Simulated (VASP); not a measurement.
# Cd2C (P4/mmm) in VASP: single point with PBE

Aim: the single point of Cd2C with PBE.

Program: VASP 6.6.1. These are calculated values, not measurements. Logs are shortened: lines on timing, memory, paths and dates and some standing lists are left out, and cuts for length are marked.

## 1. The cell of the first run

Symmetry: P4/mmm, No. 123, tetragonal system. The conventional cell has a = 4.107 Å, b = 4.107 Å, c = 3.120 Å, α = 90.00°, β = 90.00°, γ = 90.00°. Cd (site symmetry mmm) has 4 C at 2.58 Å and 4 Cd at 2.90 Å as nearest neighbours. C (site symmetry 4/mmm) is surrounded by 8 Cd at 2.58 Å.

The cell was built by a generator and needn't be a form met in nature.

## 2. Single point, PBE (species swapped into the Hg2Pt type (P4/mmm, No. 123))

The input, INCAR:

```
PREC = Accurate
ENCUT = 520
EDIFF = 1E-7
ISMEAR = 0
SIGMA = 0.1
LREAL = F
LASPH = T
NELM = 100
ALGO = Fast
ISIF = 2
LWAVE = F
LCHARG = F
GGA = PE
NBANDS = 21
```

The input, KPOINTS:

```
Automatic mesh
0
Gamma
  12 12 14
```

The input, POSCAR:

```
Cd2C
1.0
    4.1072402715      0.0000000000      0.0000000000
    0.0000000000      4.1072402715      0.0000000000
    0.0000000000      0.0000000000      3.1200152979
Cd C
2 1
Direct
    0.5000000000      0.0000000000      0.5000000000
    0.0000000000      0.5000000000      0.5000000000
    0.0000000000      0.0000000000      0.0000000000
```

Potentials or basis: VASP PAW PBE potentials, release 64 (Cd, C).

On the command line:

```
$ cat potpaw_PBE.64/Cd/POTCAR potpaw_PBE.64/C/POTCAR > POTCAR
$ mpirun -np 1 vasp_std > vasp.out
```

OUTCAR:

```text
PREC = Accurate
   ENCUT = 520
   EDIFF = 1E-7
   ISMEAR = 0
   LREAL = F
   LASPH = T
   NELM = 100
   ISIF = 2
   GGA = PE

 ion  position               nearest neighbor table
   1  0.500  0.000  0.500-   3 2.58   3 2.58   3 2.58   3 2.58   2 2.90   2 2.90   2 2.90   2 2.90

   2  0.000  0.500  0.500-   3 2.58   3 2.58   3 2.58   3 2.58   1 2.90   1 2.90   1 2.90   1 2.90

   3  0.000  0.000  0.000-   1 2.58   2 2.58   1 2.58   2 2.58   2 2.58   2 2.58   1 2.58   1 2.58

  LATTYP: Found a simple tetragonal cell.
 ALAT       =     4.1072402715
 C/A-ratio  =     0.7596378813

  Lattice vectors:

 A1 = (   4.1072402715,   0.0000000000,   0.0000000000)
 A2 = (   0.0000000000,   4.1072402715,   0.0000000000)
 A3 = (   0.0000000000,   0.0000000000,   3.1200152979)

Analysis of symmetry for initial positions (statically):
=====================================================================
 Subroutine PRICEL returns:
 Original cell was already a primitive cell.

 Routine SETGRP: Setting up the symmetry group for a
 simple tetragonal supercell.

 Subroutine GETGRP returns: Found 16 space group operations
 (whereof 16 operations were pure point group operations)
 out of a pool of 16 trial point group operations.

The static configuration has the point symmetry D_4h.

Analysis of symmetry for dynamics (positions and initial velocities):
=====================================================================
 Subroutine PRICEL returns:
 Original cell was already a primitive cell.

 Routine SETGRP: Setting up the symmetry group for a
 simple tetragonal supercell.

 Subroutine GETGRP returns: Found 16 space group operations
 (whereof 16 operations were pure point group operations)
 out of a pool of 16 trial point group operations.

The dynamic configuration has the point symmetry D_4h.

 Subroutine INISYM returns: Found 16 space group operations
 (whereof 16 operations are pure point group operations),
 and found     1 'primitive' translations

----------------------------------------------------------------------------------------

                                     Primitive cell

  volume of cell :      52.6329

  direct lattice vectors                    reciprocal lattice vectors
     4.107240272  0.000000000  0.000000000     0.243472486  0.000000000  0.000000000
     0.000000000  4.107240272  0.000000000     0.000000000  0.243472486  0.000000000
     0.000000000  0.000000000  3.120015298     0.000000000  0.000000000  0.320511249

  length of vectors
     4.107240272  4.107240272  3.120015298     0.243472486  0.243472486  0.320511249

  position of ions in fractional coordinates (direct lattice)
     0.500000000  0.000000000  0.500000000
     0.000000000  0.500000000  0.500000000
     0.000000000  0.000000000  0.000000000

  ion indices of the primitive-cell ions
   primitive index   ion index
                 1           1
                 2           2
                 3           3

----------------------------------------------------------------------------------------

 KPOINTS: Automatic mesh

Automatic generation of k-mesh.
 Grid dimensions read from file:
 generate k-points for:   12   12   14

 Generating k-lattice:

  Cartesian coordinates                     Fractional coordinates (reciprocal lattice)
     0.020289374  0.000000000  0.000000000     0.083333333  0.000000000  0.000000000
     0.000000000  0.020289374  0.000000000     0.000000000  0.083333333  0.000000000
     0.000000000  0.000000000  0.022893661     0.000000000  0.000000000  0.071428571

  Length of vectors
     0.020289374  0.020289374  0.022893661

  Shift w.r.t. Gamma in fractional coordinates (k-lattice)
     0.000000000  0.000000000  0.000000000

 Subroutine IBZKPT returns following result:
 ===========================================

 Found    224 irreducible k-points:

 Following reciprocal coordinates:
            Coordinates               Weight
  0.000000  0.000000  0.000000      1.000000
  0.083333  0.000000  0.000000      4.000000
  0.166667  0.000000  0.000000      4.000000
  0.250000  0.000000  0.000000      4.000000
  0.333333  0.000000  0.000000      4.000000
  0.416667  0.000000  0.000000      4.000000
[... 16 lines left out ...]
  0.333333  0.333333  0.000000      4.000000
  0.416667  0.333333  0.000000      8.000000
 [... further k-points ...]
   k-points           NKPTS =    224   k-points in BZ     NKDIM =    224   number of bands    NBANDS=     21
   number of dos      NEDOS =    301   number of ions     NIONS =      3
   total plane-waves  NPLWV =  24576
   dimension x,y,z NGX =    32 NGY =   32 NGZ =   24
   dimension x,y,z NGXF=    64 NGYF=   64 NGZF=   48
   ions per type =               2   1
   NGX,Y,Z   is equivalent  to a cutoff of  12.95, 12.95, 12.79 a.u.
   NGXF,Y,Z  is equivalent  to a cutoff of  25.90, 25.90, 25.58 a.u.
 SYSTEM =  unknown system
   PREC   = accura    normal or accurate (medium, high low for compatibility)
   ISTART =      0    job   : 0-new  1-cont  2-samecut
   ICHARG =      2    charge: 1-file 2-atom 10-const
   ISPIN  =      1    spin polarized calculation?
   LNONCOLLINEAR =      F non collinear calculations
   LSORBIT =      F    spin-orbit coupling
   LASPH  =      T    aspherical Exc in radial PAW
   ENCUT  =  520.0 eV  38.22 Ry    6.18 a.u.   7.64  7.64  5.80*2*pi/ulx,y,z
   NELM   =    100;   NELMIN=  2; NELMDL= -5     # of ELM steps
   EDIFF  = 0.1E-06   stopping-criterion for ELM
   LREAL  =      F    real-space projection
   EDIFFG = 0.1E-05   stopping-criterion for IOM
   NSW    =      0    number of steps for IOM
   IBRION =     -1    ionic relax: 0-MD 1-quasi-New 2-CG
   NFREE  =      0    steps in history (QN), initial steepest desc. (CG)
   ISIF   =      2    stress and relaxation
   ISYM   =      2    0-nonsym 1-usesym 2-fastsym
   POTIM  = 0.5000    time-step for ionic-motion
   TEBEG  =    0.0;   TEEND  =   0.0 temperature during run
   PSTRESS=    0.0 pullay stress
   NELECT =      28.0000    total number of electrons
   NUPDOWN=      -1.0000    fix difference up-down
   EMIN   =  10.00;   EMAX   =-10.00  energy-range for DOS
   EFERMI =   0.00;   METHOD = LEGACY
   ISMEAR =     0;   SIGMA  =   0.10  broadening in eV -4-tet -1-fermi 0-gaus
   EFERMI_NEDOS =   21; number of points for ismear=-14 and -15
   IALGO  =     68    algorithm
   IMIX   =      4    mixing-type and parameters
     AMIX     =   0.40;   BMIX     =  1.00
     AMIX_MAG =   1.60;   BMIX_MAG =  1.00
  volume/ion in A,a.u.               =      17.54       118.39
  Fermi-wavevector in a.u.,A,eV,Ry     =   1.326504  2.506729 23.940982  1.759613
  Thomas-Fermi vector in A             =   2.455886
   LORBIT       =      0    0 simple, 1 ext, 2 COOP (PROOUT), +10 PAW based schemes
   GGA     = PE    functional components
   LHFCALC =     F    Hartree Fock is set to
   AEXX    =    0.0000 exact exchange contribution
   IVDW    =     0    specifies the selected vdW correction
   LEPSILON=     F    determine dielectric tensor
   LRPA    =     F    only Hartree local field effects (RPA)
 non-spin polarized calculation
 RMM-DIIS sequential band-by-band and
 Gauss-broadening in eV      SIGMA  =   0.10
  energy-cutoff  :      520.00
  volume of cell :       52.63
 maximum number of plane-waves:      1444
 NGX is ok and might be reduce to    32
   NGX = 15   NGY = 15   NGZ = 11

 number of electron      27.9999989 magnetization

 Free energy of the ion-electron system (eV)
  ---------------------------------------------------
  ext. energy  EPLUGINS =         0.00000000
  ---------------------------------------------------
  free energy    TOTEN  =        -6.74820338 eV

  energy without entropy =       -6.74113158  energy(sigma->0) =       -6.74466748

 E-fermi :   2.9323     XC(G=0): -10.9555

 val. band max:        2.9273639700   @ k =   0.2500   0.0833   0.4286
 cond. band min:       2.9447718208   @ k =   0.3333   0.0000   0.3571
 fundamental gap:      0.0174078507
 Fermi energy:         2.9322985816

 k-point     1 :       0.0000    0.0000    0.0000
  band No.  band energies     occupation
      1      -9.0880      2.00000
      2      -6.7974      2.00000
      3      -6.5941      2.00000
      4      -6.2706      2.00000
      5      -5.9523      2.00000
      6      -5.7521      2.00000
[... 13 lines left out ...]
     20      13.6656      0.00000
     21      15.0457      0.00000

 k-point     2 :       0.0833    0.0000    0.0000
  band No.  band energies     occupation
      1      -9.0478      2.00000
      2      -6.7735      2.00000
      3      -6.5764      2.00000
      4      -6.2447      2.00000
      5      -5.9628      2.00000
      6      -5.7494      2.00000
[... 13 lines left out ...]
     20      13.6722      0.00000
     21      15.0286      0.00000

 k-point     3 :       0.1667    0.0000    0.0000
  band No.  band energies     occupation
      1      -8.9330      2.00000
      2      -6.7022      2.00000
      3      -6.5284      2.00000
      4      -6.1689      2.00000
      5      -5.9923      2.00000
      6      -5.7407      2.00000
[... 13 lines left out ...]
     20      13.6778      0.00000
     21      14.5211      0.00000

 k-point     4 :       0.2500    0.0000    0.0000
  band No.  band energies     occupation
      1      -8.7615      2.00000
      2      -6.5849      2.00000
      3      -6.4613      2.00000
      4      -6.0835      2.00000
      5      -6.0066      2.00000
      6      -5.7246      2.00000
[... 13 lines left out ...]
     20      13.6479      0.00000
     21      14.3744      0.00000

 k-point     5 :       0.3333    0.0000    0.0000
  band No.  band energies     occupation
      1      -8.5680      2.00000
      2      -6.4243      2.00000
      3      -6.3880      2.00000
      4      -6.1243      2.00000
      5      -5.9031      2.00000
      6      -5.6996      2.00000
[... 13 lines left out ...]
     20      13.5615      0.00000
     21      14.2031      0.00000

 k-point     6 :       0.4167    0.0000    0.0000
  band No.  band energies     occupation
      1      -8.4071      2.00000
      2      -6.3251      2.00000
      3      -6.2248      2.00000
      4      -6.1816      2.00000
      5      -5.8520      2.00000
      6      -5.7299      2.00000
[... 13 lines left out ...]
     20      13.4559      0.00000
     21      14.1319      0.00000

 k-point     7 :       0.5000    0.0000    0.0000
  band No.  band energies     occupation
      1      -8.3429      2.00000
      2      -6.2985      2.00000
      3      -6.2066      2.00000
      4      -6.0209      2.00000
      5      -5.9575      2.00000
      6      -5.8538      2.00000
[... 13 lines left out ...]
     20      13.4079      0.00000
     21      14.1139      0.00000
[... 291 lines left out ...]
      1      -8.2208      2.00000
      2      -6.5656      2.00000
      3      -6.1985      2.00000
      4      -6.1611      2.00000
      5      -5.8717      2.00000
      6      -5.8222      2.00000
[... 13 lines left out ...]
     20      13.8649      0.00000
     21      14.6380      0.00000

 k-point    21 :       0.4167    0.2500    0.0000
  band No.  band energies     occupation
      1      -8.0436      2.00000
      2      -6.4880      2.00000
      3      -6.2849      2.00000
      4      -6.1041      2.00000
      5      -5.9540      2.00000
      6      -5.8807      2.00000
[... 13 lines left out ...]
     20      13.8105      0.00000
     21      14.9711      0.00000

 k-point    22 :       0.5000    0.2500    0.0000
  band No.  band energies     occupation
      1      -7.9706      2.00000
      2      -6.3875      2.00000
      3      -6.3874      2.00000
      4      -6.1104      2.00000
      5      -5.9739      2.00000
      6      -5.8820      2.00000
[... 13 lines left out ...]
     20      13.7704      0.00000
     21      14.8782      0.00000

 k-point    23 :       0.3333    0.3333    0.0000
  band No.  band energies     occupation
      1      -8.0023      2.00000
      2      -6.5619      2.00000
      3      -6.2689      2.00000
      4      -6.1014      2.00000
      5      -5.9398      2.00000
      6      -5.9157      2.00000
[... 13 lines left out ...]
     20      13.9955      0.00000
     21      14.9066      0.00000

 k-point    24 :       0.4167    0.3333    0.0000
  band No.  band energies     occupation
      1      -7.8080      2.00000
      2      -6.5251      2.00000
      3      -6.3633      2.00000
      4      -6.0947      2.00000
      5      -6.0139      2.00000
      6      -5.9435      2.00000
[... 13 lines left out ...]
     20      14.6080      0.00000
     21      14.8030      0.00000

 [... further k-points ...]
[... 5 lines left out ...]
  --------------------------------------------------------------------------------------
  -------------------------------------------------------------------------------------
  Total        0.2284861      0.2284861      0.1912157      0.0000000      0.0000000      0.0000000
  in kB        6.9552615      6.9552615      5.8207275      0.0000000      0.0000000      0.0000000
  external PRESSURE =       6.5770835 kB  Pullay stress =       0.0000000 kB

 VOLUME and BASIS-vectors are now :
 -----------------------------------------------------------------------------
  energy-cutoff  :      520.00
  volume of cell :       52.63
      direct lattice vectors                 reciprocal lattice vectors
     4.107240272  0.000000000  0.000000000     0.243472486  0.000000000  0.000000000
     0.000000000  4.107240272  0.000000000     0.000000000  0.243472486  0.000000000
     0.000000000  0.000000000  3.120015298     0.000000000  0.000000000  0.320511249

 POSITION                                       TOTAL-FORCE (eV/Angst)
 -----------------------------------------------------------------------------------
      2.05362      0.00000      1.56001         0.000000      0.000000      0.000000
      0.00000      2.05362      1.56001         0.000000      0.000000      0.000000
      0.00000      0.00000      0.00000         0.000000      0.000000      0.000000
 -----------------------------------------------------------------------------------
    total drift:                                0.000000      0.000000     -0.000000

  FREE ENERGIE OF THE ION-ELECTRON SYSTEM (eV)
  ---------------------------------------------------
  free  energy   TOTEN  =        -6.7482033827 eV

  energy  without entropy=       -6.7411315818  energy(sigma->0) =       -6.74466748
```

It took 2.7 min on 1 thread of Intel Xeon Platinum 8259CL at 2.50GHz (Skylake/Cascade Lake), shared host; peak memory 0.33 GiB.

Results:

```
Free energy            : -6.7482 eV
Pressure               : 0.7 GPa
Band gap on the k mesh : none (metal or under the smearing width)
```

Levels at points of the mesh, in eV from the Fermi level:
```tsv
k point	band 12	band 13	band 14	band 15	band 16	band 17
(0.00, 0.00, 0.00)	-2.55	-2.55	-1.95	0.20	2.10	5.61
(0.50, 0.00, 0.00)	-6.44	-1.58	-0.16	0.92	2.53	4.45
(0.50, 0.50, 0.00)	-4.22	-4.22	-2.30	1.54	5.02	5.02
(0.00, 0.00, 0.50)	-5.02	0.62	0.62	1.41	2.97	3.74
(0.50, 0.00, 0.50)	-4.30	-2.76	-1.77	0.60	3.59	4.58
(0.50, 0.50, 0.50)	-4.15	-2.67	-2.67	0.52	1.07	1.07
```
